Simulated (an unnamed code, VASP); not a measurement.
# SnSe2 in two plane-wave programs, part 2 of 2

Wanted: the spread between two codes on one cell, functional and k mesh. The cell is taken from a series of runs on this material, whose earlier steps may have relaxed, scaled, displaced or heated it; both programs get it as it stands.

VASP 6.6.1 and the unnamed code.

So far: Set-up; VASP: zone-centre phonons, PBE, pair 1.

**3. The unnamed code: zone-centre phonons, PBE, pair 1**

Level of this step: the unnamed code beside VASP: Kohn-Sham DFT, plane waves, PBE (unnamed code).

The unnamed code runs on its PAW soft_1 files.

The same cell, functional, mesh and smearing now go to the unnamed code, which takes its cutoff from its data sets.

Input file input.yaml:

```yaml
crystal:
  lattice:
    - [3.794194891, 0.0, 0.0]
    - [-1.8970974455, 3.417303929, 0.0]
    - [0.0, 0.0, 30.46]
  atoms:
    - { symbol: Sn, position: [0.3338061977, 0.6676123954, 0.3282994091] }
    - { symbol: Se, position: [0.6664302345, 0.3328604689, 0.3847630941] }
    - { symbol: Se, position: [0.6664302345, 0.3328604689, 0.2718357241] }
  periodic: [true, true, false]
kpoints:
  mp_grid: { grid: [12, 12, 1] }
hamiltonian:
  xc: pbe
  pseudopotentials: { kind: paw, paw: { folder: soft_1 } }
scf:
  occupations: { method: gaussian, width: 0.1 }
output:
  eigenvalues: true
phonons:
  method: dfpt
```

Started as:

```console
$ dft run input.yaml --threads 4 --pin off --max-ram 16384MiB --backend cpu --events-out ev --progress --plain --runs-dir out
```

Numbers of over 12 decimals in the logs are rounded to 6 here.

Output:

```text
Warning: crystal.symmetry: narrowed to the stabiliser of the run's FFT grids — unitary ops 4 → 2. A phonons.method: dfpt run fills in the rows of the dynamical matrix that it does not solve by its symmetry operations, which is exact only for operations that map its FFT grids onto themselves: filled in by any other, the frequencies could depend on the order in which like atoms are typed, or, by more than the grids' own error, on where the crystal sits among the grids' points. Excluded: 2 operations. The run can therefore solve more perturbations, solve them on more k-points, or both, and cost more. [rest of the remark cut]
Engine: dft, aarch64-unknown-linux-gnu
Pseudopotentials: kind: paw
Pseudopotential: Sn, paw, valence charge 14, recommended cutoff 420 eV (normal), soft_1/Sn.paw
Pseudopotential: Se, paw, valence charge 16, recommended cutoff 420 eV (normal), soft_1/Se.paw
Functional definition: PBE
  parameter kappa = 0.804
  parameter beta = 0.066725
  exchange = pbe_x(kappa = kappa, mu = beta*pi^2/3)
  correlation = pbe_c(beta = beta)
Crystal: 3 atoms, lattice volume = 394.942 Å³
Basis set: ecut = 420 eV, 7765 PW (Γ), exchange–correlation on 54×54×432 points (8 copies of the dense FFT grid, shifted against one another)
Bands: 28, of which v1, the nominal top of the filled ones, is band 23 counted from 1 (22 counted from 0)
Symmetry: 4 space group operations
k-points: 43 of 144 (irreducible under 2 space group operations, time reversal used)
Non-local potential: Sn, projectors of the file, l = 0: 2, l = 1: 2, l = 2: 2, l = 3: 1
Non-local potential: Se, projectors of the file, l = 0: 2, l = 1: 2, l = 2: 3, l = 3: 1
PAW form: soft (Blöchl's): semilocal exchange-correlation on the pseudo side does not see the compensation charge
PAW one-centre angular grid: Sn, 590 points (default); XC on 64 Gauss nodes
PAW one-centre angular grid: Se, 590 points (default); XC on 64 Gauss nodes
Initial density: superposition of atomic densities (neutral atoms: chi_scale 0, normalization atom)
Initial wavefunctions: pseudopotential atomic-orbital guess
Functional: x = pbe(κ = 0.804, μ = 0.219515), c = pbe(β = 0.066725)
iter 1 solved again at ethr=3.10e-3 eV; its pass at ethr=3.10e-3 eV (dr2=1.43e0 eV) is discarded
SCF iter   1: F=—  HF=-16963.042810 eV  |F-HF|=—  |Δ(HF+E_count)|=         —  Δρ=1.37e-2  dr2=1.44e0  ethr=3.10e-3  ⟨swp⟩=1.0  Hψ=9430  notcnv=0
preconditioner: auto → Resta (q_TF=auto, 1.907 Å⁻¹)  ε∞=1.6  [insulator: Δε(μ)=0.284 eV  Ē_g=9.376 eV  σ=0.100 eV  W_gap=0.96  n_scr=40 (ndim 8)  ℏωp=7.5 eV  f_vac=0.763  D(μ)=0.04/eV (n_scr^D=0)  ε∞_Penn≈1.6  vacuum switching on, ρ_ref=6.4e-3 e/Å³]
SCF iter   2: F=—  HF=-16962.695612 eV  |F-HF|=—  |Δ(HF+E_count)|=   3.47e-1  Δρ=5.91e-3  dr2=2.19e-1  ethr=3.10e-3  ⟨swp⟩=4.3  Hψ=2288  notcnv=0
preconditioner: auto → LDOS  [metal: Δε(μ)=0.071 eV  Ē_g=9.102 eV  σ=0.100 eV  W_gap=0.36  n_scr=40 (ndim 8)  ℏωp=7.5 eV  f_vac=0.765  D(μ)=0.71/eV (n_scr^D=4)  β→1.0]
SCF iter   3: F=—  HF=-16962.669841 eV  |F-HF|=—  |Δ(HF+E_count)|=   2.58e-2  Δρ=2.51e-3  dr2=7.60e-2  ethr=4.76e-4  ⟨swp⟩=4.2  Hψ=3203  notcnv=0  defer=32
SCF iter   4: F=—  HF=-16962.655471 eV  |F-HF|=—  |Δ(HF+E_count)|=   1.44e-2  Δρ=6.44e-4  dr2=2.59e-3  ethr=1.65e-4  ⟨swp⟩=2.9  Hψ=1777  notcnv=0  defer=32
SCF iter   5: F=—  HF=-16962.654873 eV  |F-HF|=—  |Δ(HF+E_count)|=   5.98e-4  Δρ=1.55e-4  dr2=7.39e-5  ethr=5.63e-6  ⟨swp⟩=4.0  Hψ=2823  notcnv=0  defer=32
SCF iter   6: F=—  HF=-16962.654912 eV  |F-HF|=—  |Δ(HF+E_count)|=   3.85e-5  Δρ=5.06e-5  dr2=6.04e-6  ethr=1.61e-7  ⟨swp⟩=2.3  Hψ=2290  notcnv=0  defer=32
SCF iter   7: F=—  HF=-16962.654923 eV  |F-HF|=—  |Δ(HF+E_count)|=   1.13e-5  Δρ=7.26e-6  dr2=1.91e-7  ethr=1.31e-8  ⟨swp⟩=3.4  Hψ=2158  notcnv=0  defer=32
SCF iter   8: F=—  HF=-16962.654964 eV  |F-HF|=—  |Δ(HF+E_count)|=   4.11e-5  Δρ=1.45e-6  dr2=9.29e-9  ethr=4.15e-10  ⟨swp⟩=3.1  Hψ=2515  notcnv=0  defer=32
SCF iter   9: F=—  HF=-16962.654964 eV  |F-HF|=—  |Δ(HF+E_count)|=   1.21e-8  Δρ=5.09e-7  dr2=1.10e-9  ethr=2.02e-11  ⟨swp⟩=3.1  Hψ=2164  notcnv=0  defer=32
SCF iter  10: F=—  HF=-16962.654964 eV  |F-HF|=—  |Δ(HF+E_count)|=   1.10e-9  Δρ=9.21e-8  dr2=3.36e-11  ethr=2.40e-12  ⟨swp⟩=3.0  Hψ=1938  notcnv=0  defer=32
SCF iter  11: F=-16962.654964 eV  HF=-16962.654964 eV  |F-HF|=7.64e-11  |Δ(HF+E_count)|=  2.18e-10  Δρ=2.38e-8  dr2=2.60e-12  ethr=1.00e-12  ⟨swp⟩=19.1  Hψ=8661  notcnv=0
SCF 1 converged in 11 iterations: F = -16962.654964 eV  dr2 = 2.60e-12
  greatest PAW one-centre occupation: 1.000 electrons in one spin orbital (limit 2), on the Se atom at site 2 (counted from 0), in its partial waves of l = 2
DFPT response loops at Γ: preconditioner auto → none (partly filled bands, converged f_vac=0.766); β = 0.50; Broyden in place of MSR1
SCF converged after 11 iterations
Free energy (F): -16962.654964 eV
Harris-Foulkes:  -16962.654964 eV  (|F-HF|=7.64e-11)
Internal energy: -16962.652029 eV  (E = F + TS)
E sigma→0 (E₀):  -16962.653496 eV
Entropy (-TS):   -0.002936 eV (-0.979 meV/atom)
Fermi energy:    -5.751679 eV
--- Per-component energies (eV) ---
  E_band       = -1505.243951
  E_kinetic    = 386.591271
  E_local      = -93303.350755  (includes V_loc(G=0)·N_el)
  E_nonlocal   = -563.601196
  E_hartree    = 46467.960511
  E_xc         = -293.623426
  E_vxc        = -257.787964  (∫ρ·V_xc dr)
  E_paw        = -8631.525999  (= ΣΔE_a)
  E_vpaw       = -703.015935  (= ΣTr[D̂ρ^β])
  E_aug_tail   = -0.000436  (compensation charges beyond the density's cutoff)
  E_ewald      = 38974.898003
  E_smearing   = -0.002936  (= −TS)
  E_closure    = -0.000000  (closes the sum)
  Σ components = -16962.654964   (vs F -16962.654964, Δ=0.00e0)
--- Band table (eV; the first three rows and the last of 43) ---
  k-point 0: bands = [... 19 lower, -6.7409, -6.5354, -5.9037, -5.7216, -5.4444, -2.4190, -1.9914 (-1.9913°), -1.6532, ... 1 higher]
  k-point 1: bands = [... 19 lower, -7.2711, -6.6453, -6.2479, -5.7639, -4.9731, -2.2181, -2.0370, -1.5217, ... 1 higher]
  k-point 2: bands = [... 19 lower, -7.5144, -6.9159, -6.6906, -5.8753, -4.5624, -2.5659, -1.3561 (-1.3561°), -1.2254, ... 1 higher]
  k-point 42: bands = [... 19 lower, -9.1747, -8.9847, -7.3526, -6.0967, -4.9188, -2.8442, -1.1733, -0.5660, ... 1 higher]
  ° read free of the cell's end (the report's vacuum.weakly_bound_levels)
--- Phonons (Γ-DFPT): 9 representative perturbations + reference, on 43 of 144 k-points (Σ response iterations 36) ---
  ASR residual: 1.068e-4 → 0.000e0 eV/Å²; symmetrization residual: 2.680e-5 eV/Å²
  The last average, over the group as it would stand without the narrowing to the FFT grids, took up to 1.735e-5 eV/Å² of the zone centre's force constants
  ASR residual per site (eV/Å²): 1.07e-4 3.38e-5 1.39e-5
  Γ frequencies (cm⁻¹): -94.80 -88.06 0.00 0.00 0.00 117.73 126.73 199.13 217.99
  non-analytic LO–TO correction: not included (Born effective charges unavailable; polar crystals: no LO–TO splitting at Γ)
```

Wall time 2.6 min (4 threads of Arm Neoverse V1, shared host); peak memory 1.9 GiB.

**4. Side by side**

Known differences besides the potentials themselves: the unnamed code cuts the interaction across the vacuum, VASP repeats the sheet without a dipole correction; the data sets hold 46 valence electrons in the unnamed code (on its PAW soft_1 files) and 26 in VASP; the cutoff is 420 eV in the unnamed code and 500 eV in VASP. Total energies have different zeros and are not compared.

Both answers:

```csv
quantity,unnamed code,VASP,difference
"optical mode 1 (imaginary, printed as negative) (cm⁻¹)",-94.8,-95.0,+0.2
"optical mode 2 (imaginary, printed as negative) (cm⁻¹)",-88.1,-88.2,+0.2
optical mode 3 (cm⁻¹),117.7,118.2,-0.37 %
optical mode 4 (cm⁻¹),126.7,126.9,-0.12 %
optical mode 5 (cm⁻¹),199.1,199.5,-0.17 %
optical mode 6 (cm⁻¹),218.0,218.3,-0.15 %
```

Modes are paired by rising frequency, not by their patterns, so a pair may set unlike modes beside each other; they are those without the splitting of longitudinal modes. Where the cell holds vacuum, a pressure given here is an average over it and none of the material.

**5. VASP: zone-centre phonons, PBE, pair 2**

Second derivatives magnify differences that forces hide, and they need a tight electronic threshold.

Input file INCAR:

```
SYSTEM = SnSe2
PREC = Accurate
ENCUT = 500
EDIFF = 1E-08
NELM = 120
ISMEAR = 0
SIGMA = 0.1
LREAL = .FALSE.
ALGO = Normal
GGA = PE
NBANDS = 19
LORBIT = 11
LWAVE = .FALSE.
LCHARG = .FALSE.
ISIF = 2
IBRION = 8
LASPH = .TRUE.
GGA_COMPAT = .FALSE.
NELMDL = -8
KPAR = 2
```

Input file POSCAR:

```
SnSe2
1.0
    3.9839046356      0.0000000000      0.0000000000
   -1.9919523178      3.2858691626      0.0000000000
    0.0000000000      0.0000000000     30.4600000000
Sn Se
1 2
Direct
    0.3324992010      0.6649984020      0.3282994091
    0.6670837328      0.3341674657      0.3847264621
    0.6670837328      0.3341674657      0.2718723561
```

Input file KPOINTS:

```
Automatic mesh
0
Gamma
12 12 1
0 0 0
```

PAW data sets: Sn_d and Se (PBE family, release 64).

Started as:

```console
$ mpirun -np 2 vasp_std
```

Output:

```text
[... set-up lines as in an earlier step ...]
 entering main loop
       N       E                     dE             d eps       ncg     rms          rms(c)
DAV:   1     0.172473200630E+03    0.17247E+03   -0.10101E+04  1970   0.980E+02
DAV:   2     0.936803350179E+01   -0.16311E+03   -0.15962E+03  2283   0.211E+02
DAV:   3    -0.108160035647E+02   -0.20184E+02   -0.20025E+02  2045   0.849E+01
DAV:   4    -0.113863551918E+02   -0.57035E+00   -0.56927E+00  2113   0.176E+01
[...]
DAV:  25    -0.110173396045E+02   -0.68664E-07    0.88741E-10  1386   0.735E-05    0.197E-05
DAV:  26    -0.110173396227E+02   -0.18207E-07    0.17063E-09  1436   0.486E-05    0.950E-06
DAV:  27    -0.110173396240E+02   -0.13119E-08    0.18865E-09  1266   0.199E-05
   1 F= -.11017340E+02 E0= -.11015710E+02  d E =-.325970E-02
 Linear response reoptimize wavefunctions to high precision
DAV:   1    -0.110173396241E+02   -0.82309E-10    0.18966E-09  1125   0.115E-05
DAV:   2    -0.110173396241E+02    0.00000E+00    0.18933E-09  1150   0.697E-06
[...]
RMM:  13    -0.790189455119E-01   -0.13443E-07    0.50718E-08  3478   0.173E-05    0.226E-06
RMM:  14    -0.790189278274E-01    0.17685E-07    0.19708E-08  3166   0.203E-05    0.104E-06
RMM:  15    -0.790189202353E-01    0.75921E-08    0.16984E-08  3304   0.608E-06    0.578E-07
 first order change of Fermi-energy   0.33269E-01
 force on displaced ion       2 direction 2 :   0.000   0.163  -0.194
 Linear response progress:
  Degree of freedom:   6/  6
       N       E                     dE             d eps       ncg     rms          rms(c)
RMM:   1    -0.114938030309E+00   -0.11494E+00    0.58010E-02  3579   0.140E+00
RMM:   2    -0.112615165230E+00    0.23229E-02   -0.31904E-03  2989   0.269E-01    0.899E-02
RMM:   3    -0.112431752650E+00    0.18341E-03   -0.31103E-04  3172   0.893E-02    0.468E-02
RMM:   4    -0.112369910823E+00    0.61842E-04   -0.81496E-05  3168   0.413E-02    0.283E-02
[...]
RMM:  12    -0.112384231752E+00   -0.32870E-06    0.10659E-07  3183   0.239E-04    0.341E-05
RMM:  13    -0.112384405291E+00   -0.17354E-06   -0.39797E-07  3431   0.184E-04    0.227E-05
RMM:  14    -0.112384405298E+00   -0.64838E-11    0.15608E-08  3155   0.120E-04    0.103E-05
 first order change of Fermi-energy   0.38854E+00
 force on displaced ion       2 direction 3 :   0.000  -0.201  -8.595
 Linear response finished
```

From OUTCAR (step 5):

```text
  Total       -2.4061638     -0.7785336      0.0331746      0.0000000      0.0000000      0.0000000
  in kB       -9.6682233     -3.1282312      0.1332989      0.0000000      0.0000000      0.0000000
  external PRESSURE =      -4.2210518 kB  Pullay stress =       0.0000000 kB

 POSITION                                       TOTAL-FORCE (eV/Angst)
 -----------------------------------------------------------------------------------
     -0.00000      2.18510     10.00000         0.000000     -0.001305      0.000000
      1.99195      1.09803     11.71877         0.000000      0.000653      0.013291
      1.99195      1.09803      8.28123         0.000000      0.000653     -0.013291
 -----------------------------------------------------------------------------------
    total drift:                                0.000054      0.000123      0.000080

[... 1 part as in an earlier step ...]

[... 1 further part left out ...]
```

**6. The unnamed code: zone-centre phonons, PBE, pair 2**

The same cell, functional, mesh and smearing now go to the unnamed code, which takes its cutoff from its data sets.

The cell is taken from a series of runs on this material, whose earlier steps may have relaxed, scaled, displaced or heated it; both programs get it as it stands.

input.yaml, the sections that differ from step 3:

```yaml
crystal:
  lattice:
    - [3.9839046356, 0.0, 0.0]
    - [-1.9919523178, 3.2858691626, 0.0]
    - [0.0, 0.0, 30.46]
  atoms:
    - { symbol: Sn, position: [0.332499201, 0.664998402, 0.3282994091] }
    - { symbol: Se, position: [0.6670837329, 0.3341674657, 0.3847264621] }
    - { symbol: Se, position: [0.6670837329, 0.3341674657, 0.2718723561] }
  periodic: [true, true, false]
# kpoints, hamiltonian, scf, output, phonons: as in step 3
```

Started as:

```console
$ dft run input.yaml --threads 4 --pin off --max-ram 16384MiB --backend cpu --events-out ev --progress --plain --runs-dir out
```

Output:

```text
[...]
Crystal: 3 atoms, lattice volume = 398.739 Å³
Basis set: ecut = 420 eV, 7873 PW (Γ), exchange–correlation on 54×54×432 points (8 copies of the dense FFT grid, shifted against one another)
Bands: 28, of which v1, the nominal top of the filled ones, is band 23 counted from 1 (22 counted from 0)
Symmetry: 4 space group operations
[...]
k-point 42: bands = [... 19 lower, -9.0488, -9.0119, -7.3962, -6.1382, -4.8024, -2.7978, -0.7908, -0.3104, ... 1 higher]
  ° read free of the cell's end (the report's vacuum.weakly_bound_levels)
[...]
ASR residual: 1.321e-4 → 0.000e0 eV/Å²; symmetrization residual: 2.430e-5 eV/Å²
[...]
ASR residual per site (eV/Å²): 1.32e-4 2.82e-5 2.99e-5
  Γ frequencies (cm⁻¹): -96.51 -88.95 0.00 0.00 0.00 113.41 125.46 198.54 214.22
[...]
[key lines of the parts left out:]
SCF converged after 11 iterations
Free energy (F): -16962.634693 eV
Fermi energy:    -5.797024 eV
```

Elapsed: 2.7 min, on 4 threads of Arm Neoverse V1, shared host; peak memory 1.9 GiB.

**7. Side by side**

What differs besides the data sets and the points named for the pairs above, as far as they apply: the data sets hold 46 valence electrons in the unnamed code (on its PAW soft_1 files) and 26 in VASP. Total energies have different zeros and are not compared.

Both answers:

```csv
quantity,unnamed code,VASP,difference
"optical mode 1 (imaginary, printed as negative) (cm⁻¹)",-96.5,-96.7,+0.2
"optical mode 2 (imaginary, printed as negative) (cm⁻¹)",-89.0,-89.1,+0.2
optical mode 3 (cm⁻¹),113.4,113.9,-0.47 %
optical mode 4 (cm⁻¹),125.5,125.7,-0.20 %
optical mode 5 (cm⁻¹),198.5,198.8,-0.14 %
optical mode 6 (cm⁻¹),214.2,214.6,-0.16 %
```

Modes are paired by rising frequency, not by their patterns, so a pair may set unlike modes beside each other; they are those without the splitting of longitudinal modes. Where the cell holds vacuum, a pressure given here is an average over it and none of the material.

**8. Summary of results**

| Quantity | Value |
| --- | --- |
| r.m.s. difference of the optical zone-centre modes, each program's sorted by frequency (zone-centre phonons, PBE, pair 1) | 0.28 cm⁻¹ |
| r.m.s. difference of the optical zone-centre modes, each program's sorted by frequency (zone-centre phonons, PBE, pair 2) | 0.32 cm⁻¹ |

What this shows: The r.m.s. difference of the optical zone-centre modes, each program's sorted by frequency is 0.28 cm⁻¹ (zone-centre phonons, PBE, pair 1). The data sets hold unlike numbers of valence electrons (46 in the unnamed code and 26 in VASP), so part of the differences may come from the potentials. How closely two codes agree says nothing of how well the functional describes the real material.

[Lines on the potential files, build, host, timing and source positions are cut from VASP's logs without a mark.]

[Logs are printed without paths, hosts, clocks, repeated set-up lines and the standing remarks that a program may print on its own settings, such as how far it seeks lower states.]

[Hosts, paths, dates, database ids (printed as entryN), source tags and the programs' standing remarks are cut or masked in the printed files.]

[VASP runs that did not converge can be left out without a line of their own.]
